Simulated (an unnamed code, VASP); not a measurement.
# Cross-check of H107C58N29O10 between VASP and the unnamed code, part 2 of 2

Aim: how closely do two programs agree when they are given the same cell, functional and k mesh? The cell is taken from a series of runs on this material, whose earlier steps may have relaxed, scaled, displaced or heated it; both programs get it as it stands.

VASP 6.6.1 and the unnamed code.

So far. Step 2 (VASP: single point, LDA): The run ends at a pressure of 0.17 GPa, with forces up to 4.9 eV/Å.

### Step 3. The unnamed code: single point, LDA

Level of this step: the unnamed code beside VASP: Kohn-Sham DFT, plane waves, LDA (unnamed code).

The unnamed code runs on its default PAW (the set named soft_2) files.

The same cell, functional (in two slightly different forms) and mesh now go to the unnamed code, which takes its cutoff from its data sets.

Contents of input.yaml:

```yaml
crystal:
  lattice:
    - [14.65603, 0.0, 0.0]
    - [0.0, 14.65603, 0.0]
    - [0.0, 0.0, 14.65603]
  atoms:
    - { symbol: C, position: [0.54522, 0.87707, 0.86502] }
    - { symbol: C, position: [0.57278, 0.96355, 0.82959] }
    - { symbol: "N", position: [0.59465, 0.03485, 0.80917] }
    - { symbol: H, position: [0.48029, 0.85778, 0.83233] }
    - { symbol: H, position: [0.59716, 0.82672, 0.84251] }
    - { symbol: H, position: [0.54226, 0.87731, 0.93703] }
    - { symbol: C, position: [0.73775, 0.50309, 0.6665] }
    - { symbol: C, position: [0.76015, 0.52126, 0.57391] }
    - { symbol: "N", position: [0.7676, 0.54134, 0.49857] }
    - { symbol: H, position: [0.77157, 0.43941, 0.68419] }
    - { symbol: H, position: [0.775, 0.55882, 0.70477] }
    - { symbol: H, position: [0.66372, 0.50823, 0.68437] }
    - { symbol: C, position: [0.65421, 0.52268, 0.06923] }
    - { symbol: C, position: [0.67362, 0.51146, 0.97876] }
    - { symbol: "N", position: [0.70072, 0.50438, 0.90443] }
    - { symbol: H, position: [0.69668, 0.57793, 0.09583] }
    - { symbol: H, position: [0.58631, 0.54687, 0.08812] }
    - { symbol: H, position: [0.67356, 0.45761, 0.10813] }
    - { symbol: C, position: [0.08648, 0.83269, 0.67764] }
    - { symbol: C, position: [0.99844, 0.85465, 0.714] }
    - { symbol: "N", position: [0.92083, 0.86765, 0.72171] }
    - { symbol: H, position: [0.07522, 0.78244, 0.61992] }
    - { symbol: H, position: [0.12067, 0.89831, 0.65502] }
    - { symbol: H, position: [0.13771, 0.80651, 0.72755] }
    - { symbol: C, position: [0.09138, 0.34349, 0.49488] }
    - { symbol: C, position: [0.06494, 0.42009, 0.54658] }
    - { symbol: "N", position: [0.04559, 0.48196, 0.59058] }
    - { symbol: H, position: [0.1601, 0.32185, 0.52017] }
    - { symbol: H, position: [0.03477, 0.29282, 0.50053] }
    - { symbol: H, position: [0.09841, 0.36268, 0.42245] }
    - { symbol: C, position: [0.19263, 0.44461, 0.04188] }
    - { symbol: C, position: [0.24282, 0.4464, 0.95784] }
    - { symbol: "N", position: [0.27352, 0.45303, 0.88558] }
    - { symbol: H, position: [0.15278, 0.38004, 0.03669] }
    - { symbol: H, position: [0.2356, 0.4514, 0.1018] }
    - { symbol: H, position: [0.14966, 0.50708, 0.03882] }
    - { symbol: C, position: [0.22084, 0.65904, 0.1772] }
    - { symbol: C, position: [0.30165, 0.60446, 0.18117] }
    - { symbol: "N", position: [0.36134, 0.55453, 0.18524] }
    - { symbol: H, position: [0.1678, 0.62582, 0.21659] }
    - { symbol: H, position: [0.24078, 0.72126, 0.20623] }
    - { symbol: H, position: [0.20022, 0.67213, 0.10636] }
    - { symbol: C, position: [0.68045, 0.14257, 0.61559] }
    - { symbol: C, position: [0.61372, 0.20751, 0.63156] }
    - { symbol: "N", position: [0.55491, 0.25707, 0.63531] }
    - { symbol: H, position: [0.73533, 0.15284, 0.65859] }
    - { symbol: H, position: [0.65766, 0.07333, 0.63729] }
    - { symbol: H, position: [0.70423, 0.14975, 0.54265] }
    - { symbol: C, position: [0.66387, 0.92101, 0.30729] }
    - { symbol: C, position: [0.63533, 0.83146, 0.32218] }
    - { symbol: "N", position: [0.60704, 0.75835, 0.31912] }
    - { symbol: H, position: [0.61626, 0.96156, 0.27021] }
    - { symbol: H, position: [0.66884, 0.95655, 0.37164] }
    - { symbol: H, position: [0.73587, 0.91981, 0.27388] }
    - { symbol: C, position: [0.82967, 0.70737, 0.87122] }
    - { symbol: C, position: [0.76862, 0.73016, 0.94382] }
    - { symbol: "N", position: [0.71953, 0.74544, 0.00303] }
    - { symbol: H, position: [0.81501, 0.74754, 0.81444] }
    - { symbol: H, position: [0.89884, 0.71796, 0.88652] }
    - { symbol: H, position: [0.81047, 0.63558, 0.85059] }
    - { symbol: C, position: [0.97887, 0.35282, 0.77859] }
    - { symbol: C, position: [0.9388, 0.32235, 0.69697] }
    - { symbol: "N", position: [0.91433, 0.29963, 0.62647] }
    - { symbol: H, position: [0.02429, 0.41113, 0.75849] }
    - { symbol: H, position: [0.92666, 0.3755, 0.82845] }
    - { symbol: H, position: [0.02041, 0.29418, 0.80775] }
    - { symbol: C, position: [0.74752, 0.37043, 0.32432] }
    - { symbol: C, position: [0.73337, 0.28767, 0.37158] }
    - { symbol: "N", position: [0.71999, 0.22547, 0.41742] }
    - { symbol: H, position: [0.69124, 0.42058, 0.33093] }
    - { symbol: H, position: [0.80686, 0.40381, 0.35479] }
    - { symbol: H, position: [0.76244, 0.35682, 0.24844] }
    - { symbol: C, position: [0.82703, 0.08728, 0.81607] }
    - { symbol: C, position: [0.8243, 0.05515, 0.9071] }
    - { symbol: "N", position: [0.81451, 0.03195, 0.98031] }
    - { symbol: H, position: [0.89381, 0.11809, 0.79573] }
    - { symbol: H, position: [0.81232, 0.03209, 0.7635] }
    - { symbol: H, position: [0.76684, 0.13503, 0.81221] }
    - { symbol: C, position: [0.98326, 0.11919, 0.17428] }
    - { symbol: C, position: [0.99205, 0.20962, 0.21778] }
    - { symbol: "N", position: [0.00569, 0.27717, 0.25623] }
    - { symbol: H, position: [0.04124, 0.10188, 0.13433] }
    - { symbol: H, position: [0.96987, 0.07322, 0.23413] }
    - { symbol: H, position: [0.91872, 0.12372, 0.14068] }
    - { symbol: C, position: [0.38675, 0.96786, 0.57961] }
    - { symbol: C, position: [0.48069, 0.9496, 0.55934] }
    - { symbol: "N", position: [0.5556, 0.92543, 0.53901] }
    - { symbol: H, position: [0.35997, 0.03808, 0.59424] }
    - { symbol: H, position: [0.34603, 0.94585, 0.5205] }
    - { symbol: H, position: [0.36612, 0.92531, 0.63526] }
    - { symbol: C, position: [0.74982, 0.75581, 0.57275] }
    - { symbol: C, position: [0.68015, 0.74532, 0.63908] }
    - { symbol: "N", position: [0.62315, 0.73148, 0.69192] }
    - { symbol: H, position: [0.81596, 0.75804, 0.61082] }
    - { symbol: H, position: [0.75504, 0.70366, 0.52117] }
    - { symbol: H, position: [0.74713, 0.82372, 0.54541] }
    - { symbol: C, position: [0.42159, 0.63719, 0.46301] }
    - { symbol: C, position: [0.37746, 0.70928, 0.41016] }
    - { symbol: "N", position: [0.33909, 0.77316, 0.38552] }
    - { symbol: H, position: [0.48041, 0.60268, 0.43409] }
    - { symbol: H, position: [0.43437, 0.66641, 0.52922] }
    - { symbol: H, position: [0.36605, 0.58844, 0.47639] }
    - { symbol: C, position: [0.49193, 0.40609, 0.26811] }
    - { symbol: C, position: [0.49717, 0.32485, 0.21328] }
    - { symbol: "N", position: [0.50629, 0.25464, 0.17561] }
    - { symbol: H, position: [0.55716, 0.4232, 0.30012] }
    - { symbol: H, position: [0.47418, 0.46652, 0.22269] }
    - { symbol: H, position: [0.43693, 0.40379, 0.31811] }
    - { symbol: C, position: [0.29277, 0.96171, 0.27091] }
    - { symbol: C, position: [0.21299, 0.93823, 0.22069] }
    - { symbol: "N", position: [0.14605, 0.91876, 0.18324] }
    - { symbol: H, position: [0.26854, 0.02306, 0.30932] }
    - { symbol: H, position: [0.30202, 0.90496, 0.31898] }
    - { symbol: H, position: [0.35328, 0.9615, 0.23087] }
    - { symbol: C, position: [0.89854, 0.38988, 0.06113] }
    - { symbol: C, position: [0.90964, 0.3049, 0.02111] }
    - { symbol: "N", position: [0.91915, 0.23087, 0.99495] }
    - { symbol: H, position: [0.82528, 0.40523, 0.06388] }
    - { symbol: H, position: [0.92687, 0.39731, 0.13118] }
    - { symbol: H, position: [0.9289, 0.44474, 0.01693] }
    - { symbol: C, position: [0.15123, 0.01842, 0.89428] }
    - { symbol: C, position: [0.20322, 0.0033, 0.81718] }
    - { symbol: "N", position: [0.24736, 0.9889, 0.75261] }
    - { symbol: H, position: [0.1873, 0.99154, 0.95755] }
    - { symbol: H, position: [0.13192, 0.09086, 0.90084] }
    - { symbol: H, position: [0.08963, 0.97592, 0.89368] }
    - { symbol: C, position: [0.51148, 0.55501, 0.76869] }
    - { symbol: C, position: [0.46256, 0.53239, 0.68751] }
    - { symbol: "N", position: [0.4184, 0.50833, 0.62743] }
    - { symbol: H, position: [0.54862, 0.49785, 0.78876] }
    - { symbol: H, position: [0.55207, 0.61704, 0.75734] }
    - { symbol: H, position: [0.45899, 0.58024, 0.81853] }
    - { symbol: C, position: [0.67696, 0.12298, 0.13562] }
    - { symbol: C, position: [0.70207, 0.21445, 0.13225] }
    - { symbol: "N", position: [0.71688, 0.29093, 0.13394] }
    - { symbol: H, position: [0.71406, 0.08492, 0.08503] }
    - { symbol: H, position: [0.70149, 0.09201, 0.20041] }
    - { symbol: H, position: [0.60519, 0.10555, 0.12632] }
    - { symbol: C, position: [0.94642, 0.99597, 0.50512] }
    - { symbol: C, position: [0.94981, 0.90129, 0.46696] }
    - { symbol: "N", position: [0.94097, 0.82472, 0.44578] }
    - { symbol: H, position: [0.00868, 0.03459, 0.49029] }
    - { symbol: H, position: [0.88604, 0.02665, 0.47411] }
    - { symbol: H, position: [0.93553, 0.99671, 0.57925] }
    - { symbol: C, position: [0.84459, 0.6339, 0.29097] }
    - { symbol: C, position: [0.91171, 0.66582, 0.22597] }
    - { symbol: "N", position: [0.95246, 0.70047, 0.16779] }
    - { symbol: H, position: [0.7787, 0.66036, 0.27105] }
    - { symbol: H, position: [0.83996, 0.56138, 0.28569] }
    - { symbol: H, position: [0.8577, 0.66173, 0.35868] }
    - { symbol: C, position: [0.27878, 0.32162, 0.72602] }
    - { symbol: C, position: [0.23398, 0.27707, 0.79638] }
    - { symbol: "N", position: [0.20182, 0.2338, 0.85612] }
    - { symbol: H, position: [0.272, 0.39576, 0.73069] }
    - { symbol: H, position: [0.34768, 0.30501, 0.73352] }
    - { symbol: H, position: [0.24883, 0.29462, 0.66275] }
    - { symbol: C, position: [0.45441, 0.79962, 0.16536] }
    - { symbol: C, position: [0.41724, 0.75122, 0.08705] }
    - { symbol: "N", position: [0.39729, 0.7194, 0.01699] }
    - { symbol: H, position: [0.48785, 0.75176, 0.2126] }
    - { symbol: H, position: [0.50187, 0.85052, 0.13912] }
    - { symbol: H, position: [0.39857, 0.83588, 0.19565] }
    - { symbol: C, position: [0.44244, 0.13857, 0.96506] }
    - { symbol: C, position: [0.42252, 0.07569, 0.03459] }
    - { symbol: "N", position: [0.41146, 0.02703, 0.09907] }
    - { symbol: H, position: [0.43502, 0.11028, 0.89196] }
    - { symbol: H, position: [0.39335, 0.19469, 0.97644] }
    - { symbol: H, position: [0.51351, 0.16047, 0.97239] }
    - { symbol: C, position: [0.08948, 0.65528, 0.49476] }
    - { symbol: C, position: [0.14362, 0.60217, 0.43432] }
    - { symbol: "N", position: [0.19259, 0.5578, 0.38995] }
    - { symbol: H, position: [0.13322, 0.72173, 0.5] }
    - { symbol: H, position: [0.01575, 0.66851, 0.47671] }
    - { symbol: H, position: [0.09025, 0.62942, 0.56192] }
    - { symbol: O, position: [0.45066, 0.76538, 0.66135] }
    - { symbol: H, position: [0.41707, 0.70592, 0.66391] }
    - { symbol: H, position: [0.51062, 0.74402, 0.63659] }
    - { symbol: O, position: [0.07727, 0.66549, 0.82242] }
    - { symbol: H, position: [0.06827, 0.674, 0.88877] }
    - { symbol: H, position: [0.14326, 0.65767, 0.8159] }
    - { symbol: O, position: [0.94415, 0.62046, 0.71624] }
    - { symbol: H, position: [0.99351, 0.6448, 0.7562] }
    - { symbol: H, position: [0.97926, 0.57986, 0.67602] }
    - { symbol: O, position: [0.22194, 0.65724, 0.94984] }
    - { symbol: H, position: [0.28587, 0.66895, 0.96349] }
    - { symbol: H, position: [0.23001, 0.59455, 0.92268] }
    - { symbol: O, position: [0.3358, 0.21083, 0.42714] }
    - { symbol: H, position: [0.37956, 0.2077, 0.37637] }
    - { symbol: H, position: [0.35737, 0.26022, 0.46468] }
    - { symbol: O, position: [0.378, 0.34207, 0.54546] }
    - { symbol: H, position: [0.43816, 0.31317, 0.55876] }
    - { symbol: H, position: [0.39341, 0.40463, 0.56125] }
    - { symbol: O, position: [0.64743, 0.55307, 0.34737] }
    - { symbol: H, position: [0.62999, 0.61963, 0.34797] }
    - { symbol: H, position: [0.67936, 0.54468, 0.40686] }
    - { symbol: O, position: [0.11057, 0.45333, 0.24576] }
    - { symbol: H, position: [0.14718, 0.46925, 0.29448] }
    - { symbol: H, position: [0.08538, 0.39159, 0.25731] }
    - { symbol: O, position: [0.05537, 0.71693, 0.98768] }
    - { symbol: H, position: [0.02472, 0.72287, 0.0462] }
    - { symbol: H, position: [0.12222, 0.72566, 0.00545] }
    - { symbol: O, position: [0.66595, 0.91699, 0.05675] }
    - { symbol: H, position: [0.71837, 0.94884, 0.03605] }
    - { symbol: H, position: [0.68049, 0.85473, 0.03352] }
kpoints:
  mp_grid: { grid: [1, 1, 1] }
hamiltonian:
  xc: lda
scf:
  occupations: { method: fixed }
output:
  forces: true
  stress: true
  populations: true
  dos:
    method: { smearing: { sigma: 0.08 } }
    de: 0.1
    projected: { site_lists: { C: [C], H: [H], "N": ["N"], O: [O] } }
  eigenvalues: true
  write_density: true
  write_potential: true
  volumetric_format: npy
  elf: true
```

Command:

```bash
$ dft run input.yaml --threads 4 --pin off --max-ram 8192MiB --backend cpu --events-out ev --progress --plain --runs-dir out
```

Numbers of over 12 decimals in the logs are rounded to 6 here.

Output:

```text
Engine: dft, aarch64-unknown-linux-gnu
Pseudopotentials: kind: paw
Pseudopotential: C, paw, valence charge 4, recommended cutoff 420 eV (normal), C.paw
Pseudopotential: N, paw, valence charge 5, recommended cutoff 420 eV (normal), N.paw
Pseudopotential: H, paw, valence charge 1, recommended cutoff 420 eV (normal), H.paw
Pseudopotential: O, paw, valence charge 6, recommended cutoff 420 eV (normal), O.paw
Functional definition: SPW92
  exchange = slater_x
  correlation = pw_c
Crystal: 204 atoms, lattice volume = 3148.104 Å³
Basis set: ecut = 420 eV, 61445 PW (Γ)
Bands: 476, of which v1, the nominal top of the filled ones, is band 272 counted from 1 (271 counted from 0)
Symmetry: 1 space group operations
Space group: P1 (ITA 1), of the structure as read, at distance tolerance 1.5e-4 Å
k-points: 1
Non-local potential: C, projectors of the file, l = 0: 2, l = 1: 2, l = 2: 1
Non-local potential: N, projectors of the file, l = 0: 2, l = 1: 2, l = 2: 1
Non-local potential: H, projectors of the file, l = 0: 2, l = 1: 1
Non-local potential: O, projectors of the file, l = 0: 2, l = 1: 2, l = 2: 1
PAW form: soft (Blöchl's): semilocal exchange-correlation on the pseudo side does not see the compensation charge
PAW frozen core: C, regenerated for the run's functional, and the local potential with it (the file was generated under x = pbe(κ = 0.804, μ = 0.219515), c = pbe(β = 0.066725))
PAW frozen core: N, regenerated for the run's functional, and the local potential with it (the file was generated under x = pbe(κ = 0.804, μ = 0.219515), c = pbe(β = 0.066725))
PAW frozen core: O, regenerated for the run's functional, and the local potential with it (the file was generated under x = pbe(κ = 0.804, μ = 0.219515), c = pbe(β = 0.066725))
PAW one-centre angular grid: C, 110 points (default); XC on 64 Gauss nodes
PAW one-centre angular grid: N, 110 points (default); XC on 64 Gauss nodes
PAW one-centre angular grid: H, 110 points (default); XC on 64 Gauss nodes
PAW one-centre angular grid: O, 110 points (default); XC on 64 Gauss nodes
Initial density: superposition of atomic densities (neutral atoms: chi_scale 0, normalization atom), corrected by the library's trained network
Initial wavefunctions: pseudopotential atomic-orbital guess
Functional: x = slater, c = lda
SCF iter   1: F=—  HF=-32134.781903 eV  |F-HF|=—  |Δ(HF+E_count)|=         —  Δρ=6.79e-3  dr2=1.29e0  ethr=1.77e-3  ⟨swp⟩=5.0  Hψ=1606  notcnv=0  defer=200
preconditioner: auto → Resta (q_TF=auto, 2.036 Å⁻¹)  ε∞=2.2  [insulator: Δε(μ)=4.149 eV  Ē_g=14.202 eV  n_scr=460 (ndim 8)  ℏωp=15.4 eV  f_vac=0.348  ε∞_Penn≈2.2]
SCF iter   2: F=—  HF=-32134.423616 eV  |F-HF|=—  |Δ(HF+E_count)|=   3.58e-1  Δρ=3.00e-3  dr2=2.94e-1  ethr=2.38e-4  ⟨swp⟩=2.0  Hψ=671  notcnv=0  defer=202
SCF iter   3: F=—  HF=-32134.364582 eV  |F-HF|=—  |Δ(HF+E_count)|=   5.90e-2  Δρ=1.92e-3  dr2=1.46e-1  ethr=5.40e-5  ⟨swp⟩=4.0  Hψ=553  notcnv=0  defer=202
SCF iter   4: F=—  HF=-32134.338590 eV  |F-HF|=—  |Δ(HF+E_count)|=   2.60e-2  Δρ=6.34e-4  dr2=2.02e-2  ethr=2.69e-5  ⟨swp⟩=2.0  Hψ=803  notcnv=0  defer=202
SCF iter   5: F=—  HF=-32134.337219 eV  |F-HF|=—  |Δ(HF+E_count)|=   1.37e-3  Δρ=2.86e-4  dr2=3.96e-3  ethr=3.71e-6  ⟨swp⟩=4.0  Hψ=547  notcnv=0  defer=202
SCF iter   6: F=—  HF=-32134.337731 eV  |F-HF|=—  |Δ(HF+E_count)|=   5.12e-4  Δρ=1.44e-4  dr2=8.51e-4  ethr=7.28e-7  ⟨swp⟩=3.0  Hψ=547  notcnv=0  defer=202
SCF iter   7: F=—  HF=-32134.337882 eV  |F-HF|=—  |Δ(HF+E_count)|=   1.52e-4  Δρ=6.58e-5  dr2=1.75e-4  ethr=1.56e-7  ⟨swp⟩=2.0  Hψ=541  notcnv=0  defer=202
SCF iter   8: F=—  HF=-32134.337906 eV  |F-HF|=—  |Δ(HF+E_count)|=   2.38e-5  Δρ=2.57e-5  dr2=2.62e-5  ethr=3.22e-8  ⟨swp⟩=2.0  Hψ=540  notcnv=0  defer=202
SCF iter   9: F=—  HF=-32134.335171 eV  |F-HF|=—  |Δ(HF+E_count)|=   2.74e-3  Δρ=8.69e-6  dr2=3.20e-6  ethr=4.82e-9  ⟨swp⟩=2.0  Hψ=744  notcnv=0  defer=202
SCF iter  10: F=—  HF=-32134.335177 eV  |F-HF|=—  |Δ(HF+E_count)|=   6.72e-6  Δρ=7.03e-6  dr2=1.92e-6  ethr=5.88e-10  ⟨swp⟩=2.0  Hψ=548  notcnv=0  defer=202
SCF iter  11: F=—  HF=-32134.335178 eV  |F-HF|=—  |Δ(HF+E_count)|=   4.62e-7  Δρ=1.83e-6  dr2=1.40e-7  ethr=3.52e-10  ⟨swp⟩=2.0  Hψ=514  notcnv=0  defer=202
SCF iter  12: F=-32134.335178 eV  HF=-32134.335178 eV  |F-HF|=2.79e-8  |Δ(HF+E_count)|=   2.88e-7  Δρ=9.98e-7  dr2=3.24e-8  ethr=1.84e-11  ⟨swp⟩=23.0  Hψ=4955  notcnv=0
SCF 1 converged in 12 iterations: F = -32134.335178 eV  dr2 = 3.24e-8
  greatest PAW one-centre occupation: 0.864 electrons in one spin orbital (limit 2), on the O atom at site 174 (counted from 0), in its partial waves of l = 0
SCF converged after 12 iterations
Free energy (F): -32134.335178 eV
Harris-Foulkes:  -32134.335178 eV  (|F-HF|=2.79e-8)
Internal energy: -32134.335178 eV  (E = F + TS)
E sigma→0 (E₀):  -32134.335178 eV
Fermi energy:    -3.037991 eV
[...]
--- Löwdin populations: 204 sites ---
  site symbol       q [e]
     0      C      4.5294
     1      C      3.7555
     2      N      5.2367
     3      H      0.7387
     4      H      0.7506
     5      H      0.7377
     6      C      4.4970
     7      C      3.7261
     8      N      5.2278
     9      H      0.7331
    10      H      0.7408
    11      H      0.7627
    12      C      4.5278
    13      C      3.7561
    14      N      5.2448
    15      H      0.7327
    16      H      0.7316
    17      H      0.7549
    18      C      4.4993
    19      C      3.7699
    20      N      5.2274
    21      H      0.7709
    22      H      0.7536
    23      H      0.7479
[...]
196      H      0.5995
   197      H      0.6144
   198      O      6.6952
   199      H      0.5900
   200      H      0.6064
   201      O      6.7652
   202      H      0.6108
   203      H      0.6295
  spilling = 0.015114 (of n_electrons = 544.000000)
```

It took 71 s on 4 threads of Arm Neoverse V2, shared host; peak memory 3.8 GiB.

### Step 4. Differences

Known differences besides the potentials themselves: the two LDA forms differ slightly; fixed occupations in the unnamed code, narrow Gaussian smearing in VASP; the cutoff is 420 eV in the unnamed code and 600 eV in VASP (PREC = Accurate, projectors in real space); VASP's log shows a relativistic correction to its local exchange, the unnamed code's none. Total energies have different zeros and are not compared.

The two programs side by side:

```
              quantity  unnamed  VASP  difference
        pressure (GPa)    0.07   0.17       -0.10
gap on the k mesh (eV)   4.462  4.444      +0.018
```

Forces on 9 of the 204 atoms, those with the largest forces and the largest differences (eV/Å; atoms numbered as in POSCAR):

```
atom         unnamed x, y, z            VASP x, y, z
 C16   0.907, -1.289, -0.336   1.249, -1.582, -0.361
 C27    -1.085, 1.618, 3.076    -1.074, 1.626, 3.065
 C52   -1.755, -2.105, 3.512   -1.661, -1.980, 3.339
 C56   -0.304, -3.238, 3.871   -0.281, -3.124, 3.722
 N59    0.906, 2.602, -1.035    1.029, 3.000, -1.150
 N66    -2.686, 2.480, 0.211    -3.032, 2.771, 0.227
 N73    -3.157, 1.205, 0.937    -2.954, 1.139, 0.882
 N86    0.433, 2.164, -3.238    0.404, 2.040, -3.076
O202  -1.978, -1.308, -2.446  -2.086, -1.302, -2.642
```

The forces differ by 109 meV/Å r.m.s., which is 12.1 % of the r.m.s. force of 0.900 eV/Å (both taken over all components). A gap on the mesh is an upper bound, since the band edges may lie between its points.

### Step 5. Results

```json
{"r.m.s. force difference (single point, LDA)": "12 % of the r.m.s. force"}
```

What this shows: The r.m.s. force difference is 12 % of the r.m.s. force (single point, LDA), beyond the 3 % picked in this series as the mark of a large difference. What causes the difference of the single point, LDA pair stays open here. Such differences can come from data sets, numerical settings and the points named under the comparisons, not from the functional's error against experiment.

[Lines on the potential files, build, host, timing and source positions are cut from VASP's logs without a mark.]

[Logs are printed without paths, hosts, clocks, repeated set-up lines and the standing remarks that a program may print on its own settings, such as how far it seeks lower states.]

[Hosts, paths, dates, database ids (printed as entryN), source tags and the programs' standing remarks are cut or masked in the printed files.]

[VASP runs that did not converge can be left out without a line of their own.]
